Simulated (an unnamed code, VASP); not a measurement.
**Cross-check of SnO2 between VASP and the unnamed code**

Aim: how closely do two programs agree when they are given the same cell, functional and k mesh? Of the first pair: The structure shown is the end of the unnamed-code relaxation below.

Main program and level: unnamed code; plane waves, with VASP 6.6.1 beside it; LDA.

## Step 1: Starting point

The cell holds 3 atoms: 1 Sn and 2 O. Its edges and angles: a = 3.171 Å, b = 3.171 Å, c = 28.308 Å, α = 90.0°, β = 90.0°, γ = 120.0°. Vacuum lies along c.

Structure file:

```cif
data_structure
_symmetry_space_group_name_H-M 'P 1'
_symmetry_Int_Tables_number 1
_cell_length_a 3.1707
_cell_length_b 3.1707
_cell_length_c 28.3080
_cell_angle_alpha 90.000
_cell_angle_beta 90.000
_cell_angle_gamma 120.000
_cell_volume 246.47
loop_
_atom_site_label
_atom_site_type_symbol
_atom_site_fract_x
_atom_site_fract_y
_atom_site_fract_z
_atom_site_occupancy
Sn1 Sn 0.00000 0.00000 0.35326 1
O2 O 0.33333 0.66667 0.38824 1
O3 O 0.66667 0.33333 0.31828 1
```

## Step 2: unnamed code: relaxation, LDA

The unnamed code runs on its default PAW (the set named soft_2) files.

This run makes the geometry at which the two programs are then compared.

File input.yaml:

```yaml
crystal:
  lattice:
    - [3.1707249969, 0.0, 0.0]
    - [-1.5853624985, 2.7459283957, 0.0]
    - [0.0, 0.0, 28.308]
  atoms:
    - { symbol: Sn, position: [0.0, 0.0, 0.3532570298] }
    - { symbol: O, position: [0.3333333333, 0.6666666667, 0.388238736] }
    - { symbol: O, position: [0.6666666667, 0.3333333333, 0.3182753236] }
  periodic: [true, true, false]
kpoints:
  mp_grid: { grid: [9, 9, 1] }
hamiltonian:
  xc: lda
scf:
  occupations: { method: gaussian, width: 0.02 }
output:
  forces: true
  stress: true
  eigenvalues: true
  write_density: true
  write_potential: true
  elf: true
  volumetric_format: npy
relax:
  adjacent_minimum: "off"
  f_tol: 0.005
  max_steps: 80
  cell: { stress_2d_tol: 0.02 }
```

Launch:

```sh
dft run input.yaml --threads 8 --pin off --max-ram 14336MiB --backend cpu --events-out ev --progress --plain --runs-dir out
```

Numbers of over 12 decimals in the logs are rounded to 6 here.

Output:

```text
Engine: dft, aarch64-unknown-linux-gnu
Pseudopotentials: kind: paw
Pseudopotential: Sn, paw, valence charge 14, recommended cutoff 420 eV (normal), Sn.paw
Pseudopotential: O, paw, valence charge 6, recommended cutoff 420 eV (normal), O.paw
Functional definition: SPW92
  exchange = slater_x
  correlation = pw_c
Crystal: 3 atoms, lattice volume = 246.466 Å³
Basis set: ecut = 420 eV, 4811 PW (Γ)
Bands: 17, of which v1, the nominal top of the filled ones, is band 13 counted from 1 (12 counted from 0)
Symmetry: 12 space group operations
Space group: P-3m1 (ITA 164), of the structure as read, at distance tolerance 6.3e-5 Å
k-points: 12 of 81
Non-local potential: Sn, projectors of the file, l = 0: 2, l = 1: 2, l = 2: 2, l = 3: 2
Non-local potential: O, projectors of the file, l = 0: 2, l = 1: 2, l = 2: 1
PAW form: soft (Blöchl's): semilocal exchange-correlation on the pseudo side does not see the compensation charge
PAW frozen core: Sn, regenerated for the run's functional, and the local potential with it (the file was generated under x = pbe(κ = 0.804, μ = 0.219515), c = pbe(β = 0.066725))
PAW frozen core: O, regenerated for the run's functional, and the local potential with it (the file was generated under x = pbe(κ = 0.804, μ = 0.219515), c = pbe(β = 0.066725))
PAW one-centre angular grid: Sn, 590 points (default); XC on 64 Gauss nodes
PAW one-centre angular grid: O, 110 points (default); XC on 64 Gauss nodes
Initial density: superposition of atomic densities (neutral atoms: chi_scale 0, normalization atom), corrected by the library's trained network
Initial wavefunctions: pseudopotential atomic-orbital guess
Functional: x = slater, c = lda
SCF iter   1: F=—  HF=-6989.488923 eV  |F-HF|=—  |Δ(HF+E_count)|=         —  Δρ=7.11e-3  dr2=1.07e-1  ethr=1.77e-3  ⟨swp⟩=14.2  Hψ=1975  notcnv=0
preconditioner: auto → none  [insulator: Δε(μ)=2.741 eV  Ē_g=19.332 eV  σ=0.020 eV  W_gap=1.00  n_scr=16 (ndim 8)  ℏωp=12.1 eV  f_vac=0.821  D(μ)=0.00/eV (n_scr^D=0)  ε∞_Penn≈1.4]
SCF iter   2: F=—  HF=-6989.465762 eV  |F-HF|=—  |Δ(HF+E_count)|=   2.32e-2  Δρ=4.13e-3  dr2=2.62e-2  ethr=4.13e-4  ⟨swp⟩=3.2  Hψ=569  notcnv=0
SCF iter   3: F=—  HF=-6989.457707 eV  |F-HF|=—  |Δ(HF+E_count)|=   8.06e-3  Δρ=9.14e-4  dr2=9.08e-4  ethr=1.01e-4  ⟨swp⟩=3.4  Hψ=479  notcnv=0
SCF iter   4: F=—  HF=-6989.457529 eV  |F-HF|=—  |Δ(HF+E_count)|=   1.78e-4  Δρ=1.62e-4  dr2=3.07e-5  ethr=3.49e-6  ⟨swp⟩=3.6  Hψ=485  notcnv=0
SCF iter   5: F=—  HF=-6989.457552 eV  |F-HF|=—  |Δ(HF+E_count)|=   2.32e-5  Δρ=2.41e-5  dr2=1.25e-6  ethr=1.18e-7  ⟨swp⟩=3.9  Hψ=565  notcnv=0
iter 6 did not close the SCF: its close was put off until two iterations running show no level that it waits for move by more than its bar (scf_convergence_deferred on its scf_iter line)
SCF iter   6: F=-6989.457553 eV  HF=-6989.457553 eV  |F-HF|=2.23e-7  |Δ(HF+E_count)|=   1.50e-7  Δρ=4.21e-6  dr2=2.28e-8  ethr=3.85e-10  ⟨swp⟩=24.8  Hψ=2660  notcnv=0
SCF iter   7: F=-6989.457553 eV  HF=-6989.457553 eV  |F-HF|=7.55e-9  |Δ(HF+E_count)|=   2.21e-7  Δρ=8.93e-7  dr2=2.14e-9  ethr=8.76e-11  ⟨swp⟩=14.1  Hψ=1869  notcnv=0
SCF 1 converged in 7 iterations: F = -6989.457553 eV  dr2 = 2.14e-9
  greatest PAW one-centre occupation: 0.997 electrons in one spin orbital (limit 2), on the Sn atom at site 0 (counted from 0), in its partial waves of l = 2
relax step   1: F+E_penalty+E_count = -6989.45755285 eV  Δ(F+E_penalty+E_count) = +0.000e0 eV  max|allowed force component| = 1.255e-4 eV/Å  Δτ_max = 0.0000 Å  P = -0.008 N/m  Ω = 246.466 Å³  fix = [c, alpha, beta]  reactions: c +0.000 N/m  (7 SCF iters, dr2 threshold 1.00e-7 eV, accepted)
Initial density: handed on by an earlier stage of this run
Initial wavefunctions: pseudopotential atomic-orbital guess (no wavefunctions were taken with the density)
iter 1 solved again at ethr=1.23e-7 eV; its pass at ethr=3.10e-3 eV (dr2=3.19e-5 eV) is discarded
SCF iter   1: F=—  HF=-6989.457548 eV  |F-HF|=—  |Δ(HF+E_count)|=         —  Δρ=1.10e-6  dr2=4.15e-9  ethr=1.23e-7  ⟨swp⟩=6.9  Hψ=3135  notcnv=0
eigensolver tolerance schedule: the retry pair's looser diagonalisation over-reported the residual by 7694.77 of it (diagonalisation noise at 0.44 of the residual, at the tolerance the schedule requests for it); recorded, not acted on — ethr = c·dr2/N_el stays at c = 1.0e-1
preconditioner: auto → none  [insulator: Δε(μ)=2.881 eV  Ē_g=19.409 eV  σ=0.020 eV  W_gap=1.00  n_scr=16 (ndim 8)  ℏωp=12.1 eV  f_vac=0.821  D(μ)=0.00/eV (n_scr^D=0)  ε∞_Penn≈1.4]
SCF iter   2: F=—  HF=-6989.457553 eV  |F-HF|=—  |Δ(HF+E_count)|=   4.80e-6  Δρ=5.53e-7  dr2=5.93e-10  ethr=1.60e-11  ⟨swp⟩=6.2  Hψ=805  notcnv=0
SCF iter   3: F=—  HF=-6989.457553 eV  |F-HF|=—  |Δ(HF+E_count)|=   1.13e-9  Δρ=2.96e-7  dr2=9.23e-11  ethr=2.28e-12  ⟨swp⟩=3.3  Hψ=378  notcnv=0
SCF iter   4: F=—  HF=-6989.457553 eV  |F-HF|=—  |Δ(HF+E_count)|=  9.22e-10  Δρ=7.95e-8  dr2=1.84e-11  ethr=1.00e-12  ⟨swp⟩=2.9  Hψ=386  notcnv=0
SCF iter   5: F=—  HF=-6989.457553 eV  |F-HF|=—  |Δ(HF+E_count)|=  5.46e-12  Δρ=4.39e-8  dr2=4.73e-12  ethr=1.00e-12  ⟨swp⟩=1.5  Hψ=219  notcnv=0
SCF iter   6: F=-6989.457553 eV  HF=-6989.457553 eV  |F-HF|=2.73e-11  |Δ(HF+E_count)|=  2.00e-11  Δρ=1.45e-8  dr2=3.35e-13  ethr=1.00e-12  ⟨swp⟩=13.9  Hψ=1523  notcnv=0
SCF 2 converged in 6 iterations: F = -6989.457553 eV  dr2 = 3.35e-13
relax step   2: F+E_penalty+E_count = -6989.45755285 eV  Δ(F+E_penalty+E_count) = -7.512e-10 eV  max|allowed force component| = 8.314e-5 eV/Å  Δτ_max = 0.0000 Å  P = -0.009 N/m  Ω = 246.466 Å³  fix = [c, alpha, beta]  reactions: c +0.000 N/m  stress off target by 8.51e-3 N/m on what of the cell is left free  SCF on the basis re-selected at this cell (its energy is not comparable with the rows above)  (6 SCF iters)
basis re-selected at this cell: Δ(F+E_penalty+E_count) = -7.512e-10 eV, ΔP = -0.000 N/m vs the last step (what re-selecting the basis moved, of the pressure what is left beyond the Pulay correction that the steps carried, after the strain that the cell walked since its last selection, with what the two solves' SCF thresholds leave and, on support functions, any second-order correction that the steps lacked; it is no  [...]
WARN: The output density's exchange-correlation potential varies sharply where the density is thin. Do not read a vacuum level from v_tot or v_xc, or from such a field of the output density. On a cell that repeats whose density bears no net charge and no dipole along the vacuum's axis use v_es (v_loc + v_h of the components); under efield.dipole_correction with no amplitude use v_es + v_field, which holds any externa [...]
SCF converged after 6 iterations
Free energy (F): -6989.457553 eV
Harris-Foulkes:  -6989.457553 eV  (|F-HF|=2.73e-11)
Internal energy: -6989.457553 eV  (E = F + TS)
E sigma→0 (E₀):  -6989.457553 eV
Fermi energy:    -7.231442 eV
--- Per-component energies (eV) ---
  E_band       = -511.722519
  E_kinetic    = 539.359308
  E_local      = -44404.703323  (includes V_loc(G=0)·N_el)
  E_nonlocal   = 74.911148
  E_hartree    = 22002.902594
  E_xc         = -521.113988
  E_vxc        = -282.237148  (∫ρ·V_xc dr)
  E_paw        = -4299.539840  (= ΣΔE_a)
  E_vpaw       = -444.862663  (= ΣTr[D̂ρ^β])
  E_aug_tail   = 0.004930  (compensation charges beyond the density's cutoff)
  E_ewald      = 19618.102877
  E_core_change = 0.618741  (= ΣΔE_core)
  E_smearing   = -0.000000  (= −TS)
  E_closure    = 0.000000  (closes the sum)
  Σ components = -6989.457553   (vs F -6989.457553, Δ=0.00e0)
--- Forces (eV/Å), atoms counted from 1 ---
  atom   1  Sn    -0.00000000     0.00000000     0.00000000
  atom   2  O     -0.00000000     0.00000000     0.00008314
  atom   3  O      0.00000000    -0.00000000    -0.00008314
  max |Σ_I F_I| component: 9.25e-18 eV/Å
--- 2D stress c σ (N/m, compression-positive) ---
       -0.008512       0.000000       0.000000
        0.000000      -0.008512       0.000000
        0.000000       0.000000       0.000000
  P = ½ c Tr σ = -0.0085 N/m
--- Band table (eV; the first three rows and the last of 12) ---
  k-point 0: bands = [... 9 lower, -9.9152, -9.3722, -9.3722, -9.3530, -5.7911, -2.7744, -0.2240, -0.2049]
  k-point 1: bands = [... 9 lower, -10.2313, -9.7587, -9.2454, -9.0237, -5.1759, -2.3440, -0.0262, 0.0293]
  k-point 2: bands = [... 9 lower, -10.8166, -9.9812, -9.1151, -8.8834, -3.9966, -1.5692, 0.3230, 0.7907]
  k-point 11: bands = [... 9 lower, -12.3528, -11.3930, -8.8095, -8.8095, -1.9965, 1.2987, 1.9752, 1.9752]
--- Relaxed structure (1 steps of the walk, 1 accepted, 1 SCFs on fresh bases) ---
  F+E_penalty+E_count = -6989.45755285 eV   max|allowed force component| = 8.314e-5 eV/Å   (the final SCF, on the basis selected at the relaxed cell)
  cell:  # Å, volume = 246.4660 Å³
    - [3.170725, 2.886752171858111e-11, 0.0]
    - [-1.585362, 2.745928, 0.0]
    - [0.0, 0.0, 28.308]
  atoms:
    - { symbol: Sn, position: [0.0, 0.0, 0.3532570298] }
    - { symbol: O, position: [0.333333, 0.666667, 0.388239] }
    - { symbol: O, position: [0.666667, 0.333333, 0.3182753236] }
```

Run time: 1.6 s. Hardware: 8 threads of Arm Neoverse V2, shared host; peak memory 0.58 GiB.

## Step 3: VASP: single point, LDA, relaxed cell, pair 1

The same cell, functional (in two slightly different forms), mesh and smearing now go to VASP, with its own data sets.

Lines of VASP's logs that name or quote its potential files are left out.

File INCAR:

```
SYSTEM = SnO2
PREC = Accurate
ENCUT = 520
EDIFF = 1E-06
NELM = 120
ISMEAR = 0
SIGMA = 0.02
LREAL = .FALSE.
ALGO = Normal
GGA = PW92
NBANDS = 19
LORBIT = 11
LWAVE = .FALSE.
LCHARG = .FALSE.
ISIF = 2
LDIPOL = .TRUE.
IDIPOL = 3
DIPOL = 0.5 0.5 0.353
LVHAR = .TRUE.
LASPH = .TRUE.
GGA_COMPAT = .FALSE.
EFERMI = MIDGAP
NELMDL = -8
```

File POSCAR:

```
SnO2
1.0
    3.1707249969      0.0000000000      0.0000000000
   -1.5853624985      2.7459283957      0.0000000000
    0.0000000000      0.0000000000     28.3080000000
Sn O
1 2
Direct
    0.0000000000      0.0000000000      0.3532570298
    0.3333333333      0.6666666667      0.3882387360
    0.6666666667      0.3333333333      0.3182753236
```

File KPOINTS:

```
Automatic mesh
0
Gamma
9 9 1
0 0 0
```

The projector-augmented-wave data sets are Sn_d and O (LDA family, release 64).

Launch:

```sh
mpirun -np 1 vasp_std
```

Output:

```text
[banner, memory and clock lines left out]
running    1 mpi-ranks, on    1 nodes
 distrk:  each k-point on    1 cores,    1 groups
 distr:  one band on    1 cores,    1 groups

 POSCAR found type information on POSCAR SnO
 POSCAR found :  2 types and       3 ions
|                                                                             |
|               ----> ADVICE to this user running VASP <----                  |
|                                                                             |
|     You enforced a specific xc type in the INCAR file but a different       |
|     [... a line on the potential file left out ...]
|     I HOPE YOU KNOW WHAT YOU ARE DOING!                                     |
|                                                                             |

 LDA part: xc-table for (Slater(with rela. corr.)+PW92), standard interpolation
 POSCAR, INCAR and KPOINTS ok, starting setup
 FFT: planning ... GRIDC
 FFT: planning ... GRID_SOFT
 FFT: planning ... GRID
 WAVECAR not read
 entering main loop
       N       E                     dE             d eps       ncg     rms          rms(c)
DAV:   1     0.243961647619E+03    0.24396E+03   -0.11736E+04   512   0.113E+03
DAV:   2     0.136611544453E+02   -0.23030E+03   -0.22064E+03   618   0.278E+02
DAV:   3    -0.226784557562E+02   -0.36340E+02   -0.36247E+02   612   0.135E+02
DAV:   4    -0.234526719903E+02   -0.77422E+00   -0.77365E+00   633   0.233E+01
DAV:   5    -0.234649652352E+02   -0.12293E-01   -0.12293E-01   627   0.278E+00
DAV:   6    -0.234653495827E+02   -0.38435E-03   -0.38435E-03   625   0.432E-01
DAV:   7    -0.234653682153E+02   -0.18633E-04   -0.18633E-04   667   0.823E-02
DAV:   8    -0.234653683256E+02   -0.11032E-06   -0.11027E-06   554   0.665E-03    0.109E+01
DAV:   9    -0.204956430518E+02    0.29697E+01   -0.13430E+01   707   0.605E+01    0.472E+00
DAV:  10    -0.204682930972E+02    0.27350E-01   -0.75010E-01   468   0.690E+00    0.226E+00
DAV:  11    -0.204249313775E+02    0.43362E-01   -0.83790E-02   582   0.304E+00    0.702E-01
DAV:  12    -0.204169862530E+02    0.79451E-02   -0.14415E-02   694   0.199E+00    0.904E-02
DAV:  13    -0.204174187212E+02   -0.43247E-03   -0.18223E-03   616   0.411E-01    0.432E-02
DAV:  14    -0.204175288948E+02   -0.11017E-03   -0.16410E-04   704   0.164E-01    0.157E-02
DAV:  15    -0.204176618089E+02   -0.13291E-03   -0.22337E-05   564   0.360E-02    0.104E-02
DAV:  16    -0.204178010367E+02   -0.13923E-03   -0.16360E-05   604   0.548E-02    0.571E-03
DAV:  17    -0.204179421291E+02   -0.14109E-03   -0.29022E-05   553   0.237E-02    0.512E-03
DAV:  18    -0.204179698829E+02   -0.27754E-04   -0.29688E-06   522   0.143E-02    0.119E-03
DAV:  19    -0.204179884403E+02   -0.18557E-04   -0.58962E-07   503   0.527E-03    0.115E-03
DAV:  20    -0.204180071601E+02   -0.18720E-04   -0.60169E-07   463   0.345E-03    0.756E-04
DAV:  21    -0.204180127439E+02   -0.55838E-05   -0.16103E-07   505   0.306E-03    0.259E-04
DAV:  22    -0.204180146211E+02   -0.18772E-05   -0.22428E-08   550   0.849E-04    0.224E-04
DAV:  23    -0.204180167214E+02   -0.21002E-05   -0.35027E-08   459   0.730E-04    0.176E-04
DAV:  24    -0.204180168924E+02   -0.17098E-06   -0.19447E-09   526   0.418E-04
   1 F= -.20418017E+02 E0= -.20418017E+02  d E =0.000000E+00
```

Parts of OUTCAR (step 3):

```text
ion  position               nearest neighbor table
   1  0.000  0.000  0.353-   2 2.08   3 2.08   2 2.08   3 2.08   3 2.08   2 2.08
   2  0.333  0.667  0.388-   1 2.08   1 2.08   1 2.08
   3  0.667  0.333  0.318-   1 2.08   1 2.08   1 2.08

  LATTYP: Found a hexagonal cell.
 ALAT       =     3.1707249969
 C/A-ratio  =     8.9279265870

 Subroutine GETGRP returns: Found 12 space group operations
 (whereof  6 operations were pure point group operations)

The static configuration has the point symmetry C_3v.
 The point group associated with its full space group is D_3d.

 Found     12 irreducible k-points:

   k-points           NKPTS =     12   k-points in BZ     NKDIM =     12   number of bands    NBANDS=     19

   dimension x,y,z NGX =    24 NGY =   24 NGZ =  216
   dimension x,y,z NGXF=    48 NGYF=   48 NGZF=  432

   ENCUT  =  520.0 eV  38.22 Ry    6.18 a.u.   5.90  5.90 52.63*2*pi/ulx,y,z

   NELECT =      26.0000    total number of electrons

 k-points in reciprocal lattice and weights: Automatic mesh
   0.00000000  0.00000000  0.00000000       0.012
   0.11111111  0.00000000  0.00000000       0.074
   0.22222222  0.00000000  0.00000000       0.074
   0.33333333  0.00000000  0.00000000       0.074
   0.44444444  0.00000000  0.00000000       0.074
   0.11111111  0.11111111  0.00000000       0.074
   0.22222222  0.11111111  0.00000000       0.148
   0.33333333  0.11111111  0.00000000       0.148
   0.44444444  0.11111111  0.00000000       0.074
   0.22222222  0.22222222  0.00000000       0.074
   0.33333333  0.22222222  0.00000000       0.148
   0.33333333  0.33333333  0.00000000       0.025

 dipolmoment           0.000000      0.000000      0.000002 electrons x Angstroem

 average (electrostatic) potential at core
       1-111.2263       2 -80.8540       3 -80.8540

 E-fermi :  -5.2197

 k-point     1 :       0.0000    0.0000    0.0000
  band No.  band energies     occupation
    ...
      9      -7.9157      2.00000
     10      -7.9157      2.00000
     11      -7.3713      2.00000
     12      -7.3713      2.00000
     13      -7.3536      2.00000
     14      -3.7787      0.00000
     15      -0.7585      0.00000
     16       1.8108      0.00000
     17       1.8195      0.00000
     18       2.1261      0.00000
    ...

 k-point     2 :       0.1111    0.0000    0.0000
  band No.  band energies     occupation
    ...
      9      -8.5256      2.00000
     10      -8.2316      2.00000
     11      -7.7591      2.00000
     12      -7.2441      2.00000
     13      -7.0185      2.00000
     14      -3.1612      0.00000
     15      -0.3290      0.00000
     16       2.0027      0.00000
     17       2.0639      0.00000
     18       2.3506      0.00000
    ...

 k-point     3 :       0.2222    0.0000    0.0000
  band No.  band energies     occupation
    ...
      9      -9.5141      2.00000
     10      -8.8171      2.00000
     11      -7.9752      2.00000
     12      -7.1130      2.00000
     13      -6.8748      2.00000
     14      -1.9765      0.00000
     15       0.4426      0.00000
     16       2.3461      0.00000
     17       2.8247      0.00000
     18       3.0265      0.00000
    ...

  Total        0.2512543      0.2512543      0.0526246     -0.0000000      0.0000000     -0.0000000
  in kB        1.6333046      1.6333046      0.3420917     -0.0000000      0.0000000     -0.0000000
  external PRESSURE =       1.2029003 kB  Pullay stress =       0.0000000 kB

  energy-cutoff  :      520.00
  volume of cell :      246.47
      direct lattice vectors                 reciprocal lattice vectors
     3.170724997  0.000000000  0.000000000     0.315385283  0.182087778  0.000000000
    -1.585362499  2.745928396  0.000000000     0.000000000  0.364175556  0.000000000
     0.000000000  0.000000000 28.308000000     0.000000000  0.000000000  0.035325703

 POSITION                                       TOTAL-FORCE (eV/Angst)
 -----------------------------------------------------------------------------------
      0.00000      0.00000     10.00000         0.000000      0.000000     -0.000000
     -0.00000      1.83062     10.99026        -0.000000     -0.000000      0.053519
      1.58536      0.91531      9.00974         0.000000      0.000000     -0.053519
 -----------------------------------------------------------------------------------
    total drift:                               -0.000000      0.000000      0.000002

  FREE ENERGIE OF THE ION-ELECTRON SYSTEM (eV)
  ---------------------------------------------------
  free  energy   TOTEN  =       -20.4180168924 eV

  energy  without entropy=      -20.4180168924  energy(sigma->0) =      -20.41801689

 vacuum level on the upper side and lower side of the slab         2.021         2.021

 total charge
# of ion       s       p       d       tot
------------------------------------------
    1        0.929   1.126  10.361  12.417
    2        1.564   3.438   0.000   5.002
    3        1.564   3.438   0.000   5.002
--------------------------------------------------
tot          4.058   8.002  10.361  22.421

[... 3 further parts left out ...]
```

The run ends at a pressure of 0.12 GPa, with forces up to 0.054 eV/Å.

## Step 4: Differences

Known differences besides the potentials themselves: the unnamed code cuts the interaction across the vacuum, VASP repeats the sheet with a dipole correction (LDIPOL); the cutoff is 420 eV in the unnamed code and 520 eV in VASP; VASP's log shows a relativistic correction to its local exchange, the unnamed code's none. Total energies have different zeros and are not compared.

Compared:

| quantity | unnamed code | VASP | difference |
| --- | --- | --- | --- |
| gap on the k mesh (eV) | 2.881 | 2.882 | -0.001 |

Forces (eV/Å; atoms numbered as in POSCAR):

| atom | unnamed code x, y, z | VASP x, y, z |
| --- | --- | --- |
| Sn1 | 0.000, 0.000, 0.000 | 0.000, 0.000, 0.000 |
| O2 | 0.000, 0.000, 0.000 | 0.000, 0.000, 0.054 |
| O3 | 0.000, 0.000, 0.000 | 0.000, 0.000, -0.054 |

The forces differ by 25 meV/Å r.m.s., where the r.m.s. force is 0.000 eV/Å in the unnamed code and 0.025 eV/Å in VASP: the atoms lie near their places of rest in the unnamed code, so a percentage would say little (all taken over all components). A gap on the mesh is an upper bound, since the band edges may lie between its points. Where the cell holds vacuum, a pressure given here is an average over it and none of the material.

(Part 1 of 2 ends here.)

[Lines on the potential files, build, host, timing and source positions are cut from VASP's logs without a mark.]

[Logs are printed without paths, hosts, clocks, repeated set-up lines and the standing remarks that a program may print on its own settings, such as how far it seeks lower states.]

[Hosts, paths, dates, database ids (printed as entryN), source tags and the programs' standing remarks are cut or masked in the printed files.]

[VASP runs that did not converge can be left out without a line of their own.]
